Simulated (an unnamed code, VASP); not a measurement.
## Cross-check of Ga2AsP between VASP and the unnamed code

Wanted: the spread between two codes on one cell, functional and k mesh. Of the first pair: The structure shown is the start of the unnamed-code relaxation below; VASP solves that cell, so the two are compared at the walk's first step.

Method: plane waves, with VASP 6.6.1 beside it; LDA, in the unnamed code.

**1. Set-up**

The cell holds 16 atoms: 8 Ga, 4 As and 4 P. Its edges and angles: a = 3.962 Å, b = 3.962 Å, c = 21.985 Å, α = 90.0°, β = 90.0°, γ = 90.0°. It derives from GaAs and GaP. As first built, before any earlier steps moved the atoms or strained the cell (in the runner's words): kind superlattice; a GaAs; b GaP; planes_each 8; in_plane_lattice_ang 5.6029; series ['offset GaAs GaP', 5.6029, 'in-plane lattice (Å)']. The structure's axis is c.

**2. The unnamed code: relaxation, LDA**

The unnamed code runs on its default PAW (the set named soft_2) files.

The two programs are compared at the cell with which this relaxation starts, whose forces are those of its first step.

Input file input.yaml:

```yaml
crystal:
  lattice:
    - [3.9618485843, 0.0, 0.0]
    - [0.0, 3.9618485843, 0.0]
    - [0.0, 0.0, 21.98488]
  atoms:
    - { symbol: Ga, position: [0.0, 0.0, 0.0] }
    - { symbol: As, position: [0.5, 0.0, 0.0649262129] }
    - { symbol: Ga, position: [0.5, 0.5, 0.1298524258] }
    - { symbol: As, position: [0.0, 0.5, 0.1947786388] }
    - { symbol: Ga, position: [0.0, 0.0, 0.2597048517] }
    - { symbol: As, position: [0.5, 0.0, 0.3246310646] }
    - { symbol: Ga, position: [0.5, 0.5, 0.3895572775] }
    - { symbol: As, position: [0.0, 0.5, 0.4544834905] }
    - { symbol: Ga, position: [0.0, 0.0, 0.5194097034] }
    - { symbol: P, position: [0.5, 0.0, 0.5794834905] }
    - { symbol: Ga, position: [0.5, 0.5, 0.6395572775] }
    - { symbol: P, position: [0.0, 0.5, 0.6996310646] }
    - { symbol: Ga, position: [0.0, 0.0, 0.7597048517] }
    - { symbol: P, position: [0.5, 0.0, 0.8197786388] }
    - { symbol: Ga, position: [0.5, 0.5, 0.8798524258] }
    - { symbol: P, position: [0.0, 0.5, 0.9399262129] }
kpoints:
  mp_grid: { grid: [6, 6, 2] }
scf:
  occupations: { method: fermi_dirac, width: 0.02 }
  n_extra_bands: 16
hamiltonian:
  xc: lda
  pseudopotentials: { kind: paw }
output:
  forces: true
relax:
  f_tol: 0.03
  max_steps: 40
  cell: { fix: [a, b, angles] }
```

The run is started by

```console
dft run input.yaml --threads 3 --pin off --max-ram 8192MiB --backend cpu --events-out ev --progress --plain --runs-dir out
```

Numbers of over 12 decimals in the logs are rounded to 6 here.

What it wrote:

```text
scf.n_extra_bands = 16 over 92 filled bands (N_el = 184.0): the run solves 108 bands
Engine: dft, x86_64-unknown-linux-gnu
Pseudopotentials: kind: paw
Pseudopotential: Ga, paw, valence charge 13, recommended cutoff 420 eV (normal), Ga.paw
Pseudopotential: As, paw, valence charge 15, recommended cutoff 420 eV (normal), As.paw
Pseudopotential: P, paw, valence charge 5, recommended cutoff 420 eV (normal), P.paw
Functional definition: SPW92
  exchange = slater_x
  correlation = pw_c
Crystal: 16 atoms, lattice volume = 345.080 Å³
Basis set: ecut = 420 eV, 6801 PW (Γ)
Bands: 108, of which v1, the nominal top of the filled ones, is band 92 counted from 1 (91 counted from 0)
Symmetry: 8 space group operations
Space group: P-4m2 (ITA 115), of the structure as read, at distance tolerance 7.0e-5 Å
k-points: 20 of 72
Non-local potential: Ga, projectors of the file, l = 0: 2, l = 1: 2, l = 2: 3, l = 3: 1
Non-local potential: As, projectors of the file, l = 0: 2, l = 1: 2, l = 2: 3, l = 3: 1
Non-local potential: P, projectors of the file, l = 0: 2, l = 1: 2, l = 2: 2
PAW form: soft (Blöchl's): semilocal exchange-correlation on the pseudo side does not see the compensation charge
PAW frozen core: Ga, regenerated for the run's functional, and the local potential with it (the file was generated under x = pbe(κ = 0.804, μ = 0.219515), c = pbe(β = 0.066725))
PAW frozen core: As, regenerated for the run's functional, and the local potential with it (the file was generated under x = pbe(κ = 0.804, μ = 0.219515), c = pbe(β = 0.066725))
PAW frozen core: P, regenerated for the run's functional, and the local potential with it (the file was generated under x = pbe(κ = 0.804, μ = 0.219515), c = pbe(β = 0.066725))
PAW one-centre angular grid: Ga, 590 points (default); XC on 64 Gauss nodes
PAW one-centre angular grid: As, 590 points (default); XC on 64 Gauss nodes
PAW one-centre angular grid: P, 110 points (default); XC on 64 Gauss nodes
Initial density: superposition of atomic densities (neutral atoms: chi_scale 0, normalization atom), corrected by the library's trained network
Initial wavefunctions: pseudopotential atomic-orbital guess
Functional: x = slater, c = lda
SCF iter   1: F=—  HF=-51660.008221 eV  |F-HF|=—  |Δ(HF+E_count)|=         —  Δρ=5.79e-3  dr2=1.48e-1  ethr=1.77e-3  ⟨swp⟩=7.0  Hψ=8277  notcnv=0  defer=10
preconditioner: auto → Resta (q_TF=auto, 2.457 Å⁻¹)  ε∞=4.0  [insulator: Δε(μ)=0.743 eV  Ē_g=13.824 eV  σ=0.020 eV  W_gap=1.00  n_scr=96 (ndim 8)  ℏωp=24.0 eV  f_vac=0.045  D(μ)=0.00/eV (n_scr^D=0)  ε∞_Penn≈4.0]
SCF iter   2: F=—  HF=-51659.964762 eV  |F-HF|=—  |Δ(HF+E_count)|=   4.35e-2  Δρ=3.15e-3  dr2=3.16e-2  ethr=8.05e-5  ⟨swp⟩=2.5  Hψ=3034  notcnv=0  defer=171
SCF iter   3: F=—  HF=-51659.959882 eV  |F-HF|=—  |Δ(HF+E_count)|=   4.88e-3  Δρ=1.33e-3  dr2=8.25e-3  ethr=1.72e-5  ⟨swp⟩=2.8  Hψ=2543  notcnv=0  defer=171
SCF iter   4: F=—  HF=-51659.958985 eV  |F-HF|=—  |Δ(HF+E_count)|=   8.97e-4  Δρ=3.18e-4  dr2=3.89e-4  ethr=4.49e-6  ⟨swp⟩=2.6  Hψ=2960  notcnv=0  defer=171
SCF iter   5: F=—  HF=-51659.958969 eV  |F-HF|=—  |Δ(HF+E_count)|=   1.65e-5  Δρ=1.30e-4  dr2=5.63e-5  ethr=2.12e-7  ⟨swp⟩=2.2  Hψ=3849  notcnv=0  defer=171
SCF iter   6: F=—  HF=-51659.959059 eV  |F-HF|=—  |Δ(HF+E_count)|=   9.08e-5  Δρ=4.35e-5  dr2=8.87e-6  ethr=3.06e-8  ⟨swp⟩=2.1  Hψ=3976  notcnv=0  defer=171
SCF iter   7: F=—  HF=-51659.959059 eV  |F-HF|=—  |Δ(HF+E_count)|=   5.59e-8  Δρ=1.61e-5  dr2=1.31e-6  ethr=4.82e-9  ⟨swp⟩=2.0  Hψ=3371  notcnv=0  defer=171
SCF iter   8: F=-51659.959059 eV  HF=-51659.959059 eV  |F-HF|=7.25e-9  |Δ(HF+E_count)|=   3.55e-7  Δρ=4.89e-6  dr2=7.71e-8  ethr=5.43e-11  ⟨swp⟩=4.0  Hψ=9982  notcnv=0
SCF 1 converged in 8 iterations: F = -51659.959059 eV  dr2 = 7.71e-8
  greatest PAW one-centre occupation: 0.999 electrons in one spin orbital (limit 2), on the As atom at site 5 (counted from 0), in its partial waves of l = 2
relax step   1: F+E_penalty+E_count = -51659.95905914 eV  Δ(F+E_penalty+E_count) = +0.000e0 eV  max|allowed force component| = 5.398e-2 eV/Å  Δτ_max = 0.0000 Å  P = -2.893 GPa  Ω = 345.080 Å³  fix = [a, b, alpha, beta, gamma]  reactions: a -3.265, b -3.265 GPa  (8 SCF iters, dr2 threshold 1.00e-7 eV, accepted)
[...]
relax step   2: F+E_penalty+E_count = -51660.00450963 eV  Δ(F+E_penalty+E_count) = -4.545e-2 eV  max|allowed force component| = 3.004e-2 eV/Å  Δτ_max = 0.0188 Å  P = -1.577 GPa  Ω = 338.706 Å³  energy of the carried Pulay correction = +1.394e-3 eV  fix = [a, b, alpha, beta, gamma]  reactions: a -2.350, b -2.350 GPa  (6 SCF iters, dr2 threshold 1.60e-6 eV, accepted)
[...]
relax step   3: F+E_penalty+E_count = -51660.00481154 eV  Δ(F+E_penalty+E_count) = -3.019e-4 eV  max|allowed force component| = 1.968e-3 eV/Å  Δτ_max = 0.0094 Å  P = -1.553 GPa  Ω = 338.590 Å³  energy of the carried Pulay correction = +1.419e-3 eV  fix = [a, b, alpha, beta, gamma]  reactions: a -2.331, b -2.331 GPa  (6 SCF iters, dr2 threshold 5.64e-8 eV, accepted)
[...]
relax step   4: F+E_penalty+E_count = -51660.00347635 eV  Δ(F+E_penalty+E_count) = +1.335e-3 eV  max|allowed force component| = 1.966e-3 eV/Å  Δτ_max = 0.0000 Å  P = -1.554 GPa  Ω = 338.590 Å³  fix = [a, b, alpha, beta, gamma]  reactions: a -2.332, b -2.332 GPa  stress off target by 3.67e-5 GPa on what of the cell is left free  SCF on the basis re-selected at this cell (its energy is not comparable with the rows above)  (6 SCF iters)
basis re-selected at this cell: Δ(F+E_penalty+E_count) = +1.335e-3 eV, ΔP = -0.002 GPa vs the last step (what re-selecting the basis moved, of the pressure what is left beyond the Pulay correction that the steps carried, after the strain that the cell walked since its last selection, with what the two solves' SCF thresholds leave and, on support functions, any second-order correction that the steps lacked; it is no m [...]
SCF converged after 6 iterations
Free energy (F): -51660.003476 eV
Harris-Foulkes:  -51660.003476 eV  (|F-HF|=7.28e-12)
Internal energy: -51660.003476 eV  (E = F + TS)
E sigma→0 (E₀):  -51660.003476 eV
Fermi energy:    8.070704 eV
--- Per-component energies (eV) ---
  E_band       = -1538.540110
  E_kinetic    = 1629.519474
  E_local      = -30448.444197  (includes V_loc(G=0)·N_el)
  E_nonlocal   = 893.778320
  E_hartree    = 14929.435513
  E_xc         = -1113.127312
  E_vxc        = -1033.468717  (∫ρ·V_xc dr)
  E_paw        = -24478.847948  (= ΣΔE_a)
  E_vpaw       = -2438.795311  (= ΣTr[D̂ρ^β])
  E_aug_tail   = -0.000966  (compensation charges beyond the density's cutoff)
  E_ewald      = -13094.914525
  E_core_change = 22.598165  (= ΣΔE_core)
  E_smearing   = -0.000000  (= −TS)
  E_closure    = -0.000000  (closes the sum)
  Σ components = -51660.003476   (vs F -51660.003476, Δ=0.00e0)
--- Forces (eV/Å), atoms counted from 1 ---
  atom   1  Ga     0.00000000    -0.00000000     0.00186233
  atom   2  As    -0.00000000     0.00000000     0.00194050
  atom   3  Ga     0.00000000    -0.00000000    -0.00077661
  atom   4  As    -0.00000000     0.00000000    -0.00051719
  atom   5  Ga     0.00000000    -0.00000000     0.00000000
  atom   6  As    -0.00000000     0.00000000     0.00051719
  atom   7  Ga     0.00000000    -0.00000000     0.00077661
  atom   8  As    -0.00000000     0.00000000    -0.00194050
  atom   9  Ga     0.00000000    -0.00000000    -0.00186233
  atom  10  P     -0.00000000     0.00000000    -0.00196647
  atom  11  Ga     0.00000000    -0.00000000     0.00061615
  atom  12  P     -0.00000000     0.00000000     0.00006626
  atom  13  Ga     0.00000000    -0.00000000     0.00000000
  atom  14  P     -0.00000000     0.00000000    -0.00006626
  atom  15  Ga     0.00000000    -0.00000000    -0.00061615
  atom  16  P     -0.00000000     0.00000000     0.00196647
  max |Σ_I F_I| component: 4.86e-16 eV/Å
--- Stress (GPa, compression-positive) ---
       -2.331544       0.000000      -0.000000
        0.000000      -2.331544       0.000000
       -0.000000       0.000000       0.000037
  P = ⅓ Tr σ = -1.5544 GPa (-15.544 kbar)
--- Relaxed structure (3 steps of the walk, 3 accepted, 1 SCFs on fresh bases) ---
  F+E_penalty+E_count = -51660.00347635 eV   max|allowed force component| = 1.966e-3 eV/Å   (the final SCF, on the basis selected at the relaxed cell)
  cell:  # Å, volume = 338.5895 Å³
    - [3.9618485843, 0.0, 0]
    - [0.0, 3.9618485843, 0.0]
    - [0, 0.0, 21.571371]
  atoms:
    - { symbol: Ga, position: [0, 0.0, 0.000425142] }
    - { symbol: As, position: [0.500000, 0.0, 0.065237] }
    - { symbol: Ga, position: [0.500000, 0.500000, 0.129992] }
    - { symbol: As, position: [0, 0.500000, 0.194852] }
    - { symbol: Ga, position: [0, 0.0, 0.259705] }
    - { symbol: As, position: [0.500000, 0.0, 0.324557] }
    - { symbol: Ga, position: [0.500000, 0.500000, 0.389418] }
    - { symbol: As, position: [0, 0.500000, 0.454173] }
    - { symbol: Ga, position: [0, 0.0, 0.518985] }
    - { symbol: P, position: [0.500000, 0.0, 0.579192] }
    - { symbol: Ga, position: [0.500000, 0.500000, 0.639425] }
    - { symbol: P, position: [0, 0.500000, 0.699558] }
    - { symbol: Ga, position: [0, 0.0, 0.759705] }
    - { symbol: P, position: [0.500000, 0.0, 0.819852] }
    - { symbol: Ga, position: [0.500000, 0.500000, 0.879984] }
    - { symbol: P, position: [0, 0.500000, 0.940218] }
```

Elapsed: 79 s, on 3 threads of Intel Xeon at 2.80GHz (Skylake/Cascade Lake), shared host; peak memory 1.2 GiB.

(Continued in part 2 of 2.)

[Lines on the potential files, build, host, timing and source positions are cut from VASP's logs without a mark.]

[Logs are printed without paths, hosts, clocks, repeated set-up lines and the standing remarks that a program may print on its own settings, such as how far it seeks lower states.]

[Hosts, paths, dates, database ids (printed as entryN), source tags and the programs' standing remarks are cut or masked in the printed files.]

[VASP runs that did not converge can be left out without a line of their own.]
